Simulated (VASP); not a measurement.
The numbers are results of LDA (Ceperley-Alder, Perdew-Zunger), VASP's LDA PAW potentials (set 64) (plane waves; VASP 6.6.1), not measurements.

VASP input:

**KPOINTS**
```
Automatic mesh
0
Gamma
8 8 8
0 0 0
```

**POSCAR**
```
MgO
1
    0.0000000000     2.0548500000     2.0548500000
    2.0548500000     0.0000000000     2.0548500000
    2.0548500000     2.0548500000     0.0000000000
Mg O
1 1
Direct
  0.0000000000   0.0000000000   0.0000000000
  0.5000000000   0.5000000000   0.5000000000
```

### INCAR
```
SIGMA = 0.272   # width (eV)
LREAL = F   # projection in real space or not
SYSTEM = MgO
ENCUT = 280   # plane-wave cut-off (eV)
EDIFF = 1E-03   # SCF stop (eV)
LASPH = T   # aspherical one-centre terms
ALGO = Normal
LCHARG = F
ISMEAR = 1
LWAVE = F
PREC = Accurate
NELM = 100   # most electronic steps
ISIF = 2   # forces and stress, cell fixed
```

POTCAR, in this order: Mg O (LDA.64 set). Program: vasp_std.

The run wrote:

OSZICAR:
```
       N       E                     dE             d eps       ncg     rms          rms(c)
DAV:   1    -0.180020230587E+01   -0.18002E+01   -0.38469E+03   536   0.538E+02
DAV:   2    -0.146763393021E+02   -0.12876E+02   -0.12756E+02   656   0.911E+01
DAV:   3    -0.147513584250E+02   -0.75019E-01   -0.74857E-01   520   0.743E+00
DAV:   4    -0.147514370392E+02   -0.78614E-04   -0.78614E-04   688   0.221E-01
DAV:   5    -0.147514370695E+02   -0.30324E-07   -0.30417E-07   384   0.210E-03    0.598E+00
DAV:   6    -0.136613587059E+02    0.10901E+01   -0.52156E+00   464   0.149E+01    0.260E+00
DAV:   7    -0.135896063597E+02    0.71752E-01   -0.31365E-02   488   0.154E+00    0.149E+00
DAV:   8    -0.135569346476E+02    0.32672E-01   -0.19188E-02   464   0.164E+00    0.741E-02
DAV:   9    -0.135569360590E+02   -0.14114E-05   -0.74876E-05   232   0.852E-02
   1 F= -.13556936E+02 E0= -.13557800E+02  d E =0.259267E-02
```

**OUTCAR**
```
------------------------ aborting loop because EDIFF is reached ----------------------------------------
  FORCE on cell =-STRESS in cart. coord.  units (eV):
  Direction    XX          YY          ZZ          XY          YZ          ZX
  --------------------------------------------------------------------------------------
  Total       -5.9108854     -5.9108854     -5.9108854     -0.0000000      0.0000000     -0.0000000
  in kB     -545.7487573   -545.7487573   -545.7487573     -0.0000000      0.0000000     -0.0000000
  external PRESSURE =    -545.7487573 kB  Pullay stress =       0.0000000 kB
  volume of cell :       17.35
      direct lattice vectors                 reciprocal lattice vectors
     0.000000000  2.054850000  2.054850000    -0.243326764  0.243326764  0.243326764
     2.054850000  0.000000000  2.054850000     0.243326764 -0.243326764  0.243326764
     2.054850000  2.054850000  0.000000000     0.243326764  0.243326764 -0.243326764
  FREE ENERGIE OF THE ION-ELECTRON SYSTEM (eV)
  ---------------------------------------------------
  free  energy   TOTEN  =       -13.5569360590 eV

  energy  without entropy=      -13.5595287253  energy(sigma->0) =      -13.55780028
```
(Selected blocks of OUTCAR.)

At this cut-off the stress is dominated by Pulay error, which pulls relaxed volumes low. The cell is in fact smaller than LDA's equilibrium one, so the converged pressure would be positive.

The structure is rock-salt MgO from a computed database's entry, with its cell scaled away from the entry's size; how it stands against other phases isn't given here. The cell was not relaxed at this level. The run is one of a series of settings (EDIFF = 1E-03, ENCUT = 280, GGA removed, ISMEAR = 1, SIGMA = 0.272, KPOINTS 8×8×8 Γ-centred mesh, POTCAR Mg O (LDA.64 set) against the base run), some of them coarse on purpose.
